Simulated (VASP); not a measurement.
# TePdSe in VASP: notebook

Runs on TePdSe. Level: PBE+D3(BJ). Tasks: single point.

Program: VASP 6.6.1. These are calculated values, not measurements. Logs are shortened: lines on timing, memory, paths and dates and some standing lists are left out, and cuts for length are marked.

## Step 1: The cell of the first run

The cell holds a slab with vacuum, 6 atoms: a = 3.684 Å, b = 3.684 Å, c = 23.630 Å, α = 90.00°, β = 90.00°, γ = 120.00°.

The cell was built by a generator and needn't be a form met in nature.

## Step 2: Single point, PBE+D3(BJ) (upper layer slid by (3/6, 2/6) of the cell)

The input, INCAR:

```
SYSTEM = TePdSe
PREC = Accurate
ENCUT = 520
EDIFF = 1E-7
ISMEAR = 0
SIGMA = 0.1
LREAL = .FALSE.
LASPH = .TRUE.
NELM = 100
ALGO = Fast
ISIF = 2
LWAVE = .FALSE.
LCHARG = .FALSE.
LDIPOL = .TRUE.
IDIPOL = 3
DIPOL = 0.5 0.5 0.392
GGA = PE
IVDW = 12
NBANDS = 31
```

The input, KPOINTS:

```
regular mesh
0
G
  9 9 1
  0 0 0
```

The input, POSCAR:

```
TePdSe
1.0
    3.6840129341      0.0000000000      0.0000000000
   -1.8420064670      3.1904487888      0.0000000000
    0.0000000000      0.0000000000     23.6296283445
Pd Se Te
2 2 2
Direct
    0.0000000000      0.0000000000      0.2601886533
    1.1666666667      1.6666666667      0.5303924025
    0.3333333333      0.6666666667      0.3201410560
    0.8333333333      1.0000000000      0.5903448053
    0.3333333333      0.6666666667      0.1904388818
    0.8333333333      1.0000000000      0.4606426311
```

Potentials or basis: VASP PAW PBE potentials, release 64 (Pd, Se, Te).

Launch:

```sh
cat potpaw_PBE.64/Pd/POTCAR potpaw_PBE.64/Se/POTCAR potpaw_PBE.64/Te/POTCAR > POTCAR
mpirun -np 1 vasp_std > vasp.out
```

OUTCAR:

```text
SYSTEM = TePdSe
   PREC = Accurate
   ENCUT = 520
   EDIFF = 1E-7
   ISMEAR = 0
   LREAL = .FALSE.
   LASPH = .TRUE.
   NELM = 100
   ISIF = 2
   GGA = PE
   IVDW = 12
 IVDW          = 12

 ion  position               nearest neighbor table
   1  0.000  0.000  0.260-   3 2.56   3 2.56   3 2.56   5 2.69   5 2.69   5 2.69
   2  0.167  0.667  0.530-   4 2.56   4 2.56   4 2.56   6 2.69   6 2.69   6 2.69
   3  0.333  0.667  0.320-   1 2.56   1 2.56   1 2.56   5 3.06
   4  0.833  0.000  0.590-   2 2.56   2 2.56   2 2.56   6 3.06
   5  0.333  0.667  0.190-   1 2.69   1 2.69   1 2.69   3 3.06
   6  0.833  0.000  0.461-   2 2.69   2 2.69   2 2.69   4 3.06

  LATTYP: Found a hexagonal cell.
 ALAT       =     3.6840129341
 C/A-ratio  =     6.4141002671

  Lattice vectors:

 A1 = (   3.6840129341,   0.0000000000,   0.0000000000)
 A2 = (  -1.8420064670,   3.1904487888,   0.0000000000)
 A3 = (   0.0000000000,   0.0000000000,  23.6296283445)

Analysis of symmetry for initial positions (statically):
=====================================================================
 Subroutine PRICEL returns:
 Original cell was already a primitive cell.

 Routine SETGRP: Setting up the symmetry group for a
 hexagonal supercell.

 Subroutine GETGRP returns: Found  1 space group operations
 (whereof  1 operations were pure point group operations)
 out of a pool of 24 trial point group operations.

The static configuration has the point symmetry C_1 .

Analysis of symmetry for dynamics (positions and initial velocities):
=====================================================================
 Subroutine PRICEL returns:
 Original cell was already a primitive cell.

 Routine SETGRP: Setting up the symmetry group for a
 hexagonal supercell.

 Subroutine GETGRP returns: Found  1 space group operations
 (whereof  1 operations were pure point group operations)
 out of a pool of 24 trial point group operations.

The dynamic configuration has the point symmetry C_1 .

 Subroutine INISYM returns: Found  1 space group operations
 (whereof  1 operations are pure point group operations),
 and found     1 'primitive' translations

----------------------------------------------------------------------------------------

                                     Primitive cell

  volume of cell :     277.7345

  direct lattice vectors                    reciprocal lattice vectors
     3.684012934  0.000000000  0.000000000     0.271443130  0.156717764  0.000000000
    -1.842006467  3.190448789  0.000000000     0.000000000  0.313435528  0.000000000
     0.000000000  0.000000000 23.629628344     0.000000000  0.000000000  0.042319752

  length of vectors
     3.684012934  3.684012934 23.629628344     0.313435528  0.313435528  0.042319752

  position of ions in fractional coordinates (direct lattice)
     0.000000000  0.000000000  0.260188653
     0.166666667  0.666666667  0.530392402
     0.333333333  0.666666667  0.320141056
     0.833333333  0.000000000  0.590344805
     0.333333333  0.666666667  0.190438882
     0.833333333  0.000000000  0.460642631

  ion indices of the primitive-cell ions
   primitive index   ion index
                 1           1
                 2           2
                 3           3
                 4           4
                 5           5
                 6           6

----------------------------------------------------------------------------------------

 KPOINTS: regular mesh

Automatic generation of k-mesh.
 Grid dimensions read from file:
 generate k-points for:    9    9    1

 Generating k-lattice:

  Cartesian coordinates                     Fractional coordinates (reciprocal lattice)
     0.030160348  0.017413085  0.000000000     0.111111111  0.000000000  0.000000000
     0.000000000  0.034826170  0.000000000     0.000000000  0.111111111  0.000000000
     0.000000000  0.000000000  0.042319752     0.000000000  0.000000000  1.000000000

  Length of vectors
     0.034826170  0.034826170  0.042319752

  Shift w.r.t. Gamma in fractional coordinates (k-lattice)
     0.000000000  0.000000000  0.000000000

 Subroutine IBZKPT returns following result:
 ===========================================

 Found     41 irreducible k-points:

 Following reciprocal coordinates:
            Coordinates               Weight
  0.000000  0.000000  0.000000      1.000000
  0.111111 -0.000000  0.000000      2.000000
  0.000000  0.111111  0.000000      2.000000
 -0.111111  0.111111  0.000000      2.000000
  0.222222  0.000000  0.000000      2.000000
  0.000000  0.222222  0.000000      2.000000
[... 16 lines left out ...]
  0.333333  0.111111  0.000000      2.000000
 -0.111111  0.444444  0.000000      2.000000
 [... further k-points ...]
   k-points           NKPTS =     41   k-points in BZ     NKDIM =     41   number of bands    NBANDS=     31
   number of dos      NEDOS =    301   number of ions     NIONS =      6
   total plane-waves  NPLWV = 141120
   dimension x,y,z NGX =    28 NGY =   28 NGZ =  180
   dimension x,y,z NGXF=    56 NGYF=   56 NGZF=  360
   ions per type =               2   2   2
   NGX,Y,Z   is equivalent  to a cutoff of  12.64, 12.64, 12.66 a.u.
   NGXF,Y,Z  is equivalent  to a cutoff of  25.27, 25.27, 25.33 a.u.
 SYSTEM =  TePdSe
   PREC   = accura    normal or accurate (medium, high low for compatibility)
   ISTART =      0    job   : 0-new  1-cont  2-samecut
   ICHARG =      2    charge: 1-file 2-atom 10-const
   ISPIN  =      1    spin polarized calculation?
   LNONCOLLINEAR =      F non collinear calculations
   LSORBIT =      F    spin-orbit coupling
   LASPH  =      T    aspherical Exc in radial PAW
   ENCUT  =  520.0 eV  38.22 Ry    6.18 a.u.   6.85  6.85 43.94*2*pi/ulx,y,z
   NELM   =    100;   NELMIN=  2; NELMDL= -5     # of ELM steps
   EDIFF  = 0.1E-06   stopping-criterion for ELM
   LREAL  =      F    real-space projection
   EDIFFG = 0.1E-05   stopping-criterion for IOM
   NSW    =      0    number of steps for IOM
   IBRION =     -1    ionic relax: 0-MD 1-quasi-New 2-CG
   NFREE  =      0    steps in history (QN), initial steepest desc. (CG)
   ISIF   =      2    stress and relaxation
   ISYM   =      2    0-nonsym 1-usesym 2-fastsym
   POTIM  = 0.5000    time-step for ionic-motion
   TEBEG  =    0.0;   TEEND  =   0.0 temperature during run
   PSTRESS=    0.0 pullay stress
   NELECT =      44.0000    total number of electrons
   NUPDOWN=      -1.0000    fix difference up-down
   EMIN   =  10.00;   EMAX   =-10.00  energy-range for DOS
   EFERMI =   0.00;   METHOD = LEGACY
   ISMEAR =     0;   SIGMA  =   0.10  broadening in eV -4-tet -1-fermi 0-gaus
   EFERMI_NEDOS =   21; number of points for ismear=-14 and -15
   IALGO  =     68    algorithm
   IMIX   =      4    mixing-type and parameters
     AMIX     =   0.40;   BMIX     =  1.00
     AMIX_MAG =   1.60;   BMIX_MAG =  1.00
  volume/ion in A,a.u.               =      46.29       312.37
  Fermi-wavevector in a.u.,A,eV,Ry     =   0.885827  1.673971 10.676359  0.784690
  Thomas-Fermi vector in A             =   2.006913
   LORBIT       =      0    0 simple, 1 ext, 2 COOP (PROOUT), +10 PAW based schemes
   GGA     = PE    functional components
   LHFCALC =     F    Hartree Fock is set to
   AEXX    =    0.0000 exact exchange contribution
   IVDW    =    12    specifies the selected vdW correction
   LEPSILON=     F    determine dielectric tensor
   LRPA    =     F    only Hartree local field effects (RPA)
 non-spin polarized calculation
 RMM-DIIS sequential band-by-band and
 Gauss-broadening in eV      SIGMA  =   0.10
  energy-cutoff  :      520.00
  volume of cell :      277.73
 maximum number of plane-waves:      7515
   NGX = 13   NGY = 13   NGZ = 87

 dipolmoment           0.000000      0.000000     -0.115919 electrons x Angstroem

 number of electron      43.9999997 magnetization

 dipolmoment           0.000000      0.000000      0.039932 electrons x Angstroem

 Free energy of the ion-electron system (eV)
  ---------------------------------------------------
  ext. energy  EPLUGINS =         0.00000000
  ---------------------------------------------------
  free energy    TOTEN  =       -24.07258546 eV

  energy without entropy =      -24.05098533  energy(sigma->0) =      -24.06178540

 E-fermi :   1.0167     XC(G=0):  -5.7756

 val. band max:        0.9866429356   @ k =   0.3333   0.3333   0.0000
 cond. band min:       1.0419900160   @ k =  -0.2222   0.1111   0.0000
 fundamental gap:      0.0553470803
 Fermi energy:         1.0166770135

 k-point     1 :       0.0000    0.0000    0.0000
  band No.  band energies     occupation
      1     -13.0758      2.00000
      2     -12.9657      2.00000
      3     -11.3432      2.00000
      4     -11.1596      2.00000
      5      -4.9290      2.00000
      6      -4.4115      2.00000
[... 23 lines left out ...]
     30       5.7455      0.00000
     31       6.5958      0.00000

 k-point     2 :       0.1111   -0.0000    0.0000
  band No.  band energies     occupation
      1     -12.9811      2.00000
      2     -12.8739      2.00000
      3     -11.2452      2.00000
      4     -11.0703      2.00000
      5      -4.8171      2.00000
      6      -4.3151      2.00000
[... 23 lines left out ...]
     30       6.0881      0.00000
     31       6.7766      0.00000

 k-point     3 :       0.0000    0.1111    0.0000
  band No.  band energies     occupation
      1     -12.9814      2.00000
      2     -12.8737      2.00000
      3     -11.2454      2.00000
      4     -11.0700      2.00000
      5      -4.8174      2.00000
      6      -4.3151      2.00000
[... 703 lines left out ...]
     30       6.9739      0.00000
     31       7.5038      0.00000

 k-point    24 :      -0.1111    0.4444    0.0000
  band No.  band energies     occupation
      1     -12.2670      2.00000
      2     -12.1776      2.00000
      3     -10.3662      2.00000
      4     -10.2503      2.00000
      5      -4.6510      2.00000
      6      -4.5092      2.00000
[... 23 lines left out ...]
     30       7.0475      0.00000
     31       7.3196      0.00000

 [... further k-points ...]

------------------------ aborting loop because EDIFF is reached ----------------------------------------

 vacuum level on the upper side and lower side of the slab       (xc-potential included)         0.288        -0.372

 Edisp (eV)   -2.26197

 E8    (eV) :    -1.0237

  FORCE on cell =-STRESS in cart. coord.  units (eV):
  Direction    XX          YY          ZZ          XY          YZ          ZX
  --------------------------------------------------------------------------------------
  -------------------------------------------------------------------------------------
  Total      -0.06986    -0.02257    -1.24671    -0.05921     0.04421     0.12093
  in kB      -0.40298    -0.13021    -7.19196    -0.34156     0.25501     0.69761
  external pressure =       -2.58 kB  Pullay stress =        0.00 kB

 VOLUME and BASIS-vectors are now :
 -----------------------------------------------------------------------------
  energy-cutoff  :      520.00
  volume of cell :      277.73
      direct lattice vectors                 reciprocal lattice vectors
     3.684012934  0.000000000  0.000000000     0.271443130  0.156717764  0.000000000
    -1.842006467  3.190448789  0.000000000     0.000000000  0.313435528  0.000000000
     0.000000000  0.000000000 23.629628344     0.000000000  0.000000000  0.042319752

 POSITION                                       TOTAL-FORCE (eV/Angst)
 -----------------------------------------------------------------------------------
      0.00000      0.00000      6.14816        -0.046144     -0.006577      0.260959
     -0.61400      2.12697     12.53298         0.051056      0.014552     -0.192460
     -0.00000      2.12697      7.56481         0.016874     -0.002352      0.344733
      3.07001      0.00000     13.94963        -0.007490     -0.003183      0.040622
     -0.00000      2.12697      4.50000         0.016173      0.001317     -0.215201
      3.07001      0.00000     10.88481        -0.030469     -0.003757     -0.238654
 -----------------------------------------------------------------------------------
    total drift:                                0.000488      0.000107      0.000389

  FREE ENERGIE OF THE ION-ELECTRON SYSTEM (eV)
  ---------------------------------------------------
  free  energy   TOTEN  =       -26.3345581836 eV

  energy  without entropy=      -26.3129580499  energy(sigma->0) =      -26.32375812

 vacuum level on the upper side and lower side of the slab         5.999         5.324
```

Run time: 18 min. Hardware: 1 thread of Intel Xeon Platinum 8488C (Sapphire Rapids), shared host; peak memory 0.59 GiB.

Results:

```
Free energy                : -26.3346 eV
Largest force              : 0.345 eV/Å
Band gap on the k mesh     : none (metal or under the smearing width)
Dispersion energy per atom : -0.377 eV
```

Forces in eV/Å, atoms in the order of the input:
```
Pd  -0.046 -0.007  0.261
Pd   0.051  0.015 -0.192
Se   0.017 -0.002  0.345
Se  -0.007 -0.003  0.041
Te   0.016  0.001 -0.215
Te  -0.030 -0.004 -0.239
```

Levels at points of the mesh, in eV from the Fermi level:
```tsv
k point	band 20	band 21	band 22	band 23	band 24	band 25
(0.00, 0.00, 0.00)	0.66	0.73	0.73	1.43	1.45	1.53
```

Spin-orbit coupling is left out, which matters for the levels of Te.

## Step 3: Single point, PBE+D3(BJ) (upper layer slid by (0/6, 3/6) of the cell)

The input, INCAR:

```
  ALGO = Fast
  DIPOL = 0.5 0.5 0.392
  EDIFF = 1E-6
  ENCUT = 520
  GGA = PE
  IDIPOL = 3
  ISIF = 2
  ISMEAR = 0
  IVDW = 12
  LASPH = True
  LCHARG = True
  LDIPOL = True
  LELF = True
  LREAL = False
  LVACPOTAV = True
  LVHAR = True
  LWAVE = False
  NBANDS = 31
  NELM = 60
  PREC = Accurate
  SIGMA = 0.1
```

The input, KPOINTS:

```
k-points
0
Gamma
  9 9 1
```

The input, POSCAR:

```
TePdSe
1.0
    3.6840129341      0.0000000000      0.0000000000
   -1.8420064670      3.1904487888      0.0000000000
    0.0000000000      0.0000000000     23.6296283445
Pd Se Te
2 2 2
Direct
    0.0000000000      0.0000000000      0.2601886533
    0.6666666667      1.8333333333      0.5303924025
    0.3333333333      0.6666666667      0.3201410560
    0.3333333333      1.1666666667      0.5903448053
    0.3333333333      0.6666666667      0.1904388818
    0.3333333333      1.1666666667      0.4606426311
```

Potentials or basis: VASP PAW PBE potentials, release 64 (Pd, Se, Te).

Launch:

```sh
cat potpaw_PBE.64/Pd/POTCAR potpaw_PBE.64/Se/POTCAR potpaw_PBE.64/Te/POTCAR > POTCAR
mpirun -np 1 vasp_std > vasp.out
```

Wall time 10 min (1 thread of Intel Xeon Platinum 8488C (Sapphire Rapids), shared host); peak memory 0.51 GiB.

It converged, with:

```yaml
Free_energy: -26.3350 eV
Largest_force: 0.338 eV/Å
Band_gap_on_the_k_mesh: none (metal or under the smearing width)
Dispersion_energy_per_atom: -0.377 eV
Work_function_of_the_upper_face: 5.01 eV
Work_function_of_the_lower_face: 4.40 eV
```

Forces in eV/Å, atoms in the order of the input:
```
Pd   0.036  0.021  0.276
Pd  -0.028 -0.016 -0.206
Se  -0.024 -0.014  0.336
Se   0.003  0.002  0.047
Te  -0.014 -0.008 -0.221
Te   0.027  0.016 -0.232
```

Levels at points of the mesh, in eV from the Fermi level:
| k point | band 20 | band 21 | band 22 | band 23 | band 24 | band 25 |
| --- | --- | --- | --- | --- | --- | --- |
| (0.00, 0.00, 0.00) | 0.65 | 0.73 | 0.73 | 1.43 | 1.45 | 1.52 |

The run has no spin-orbit coupling, so splittings on Te are missing.
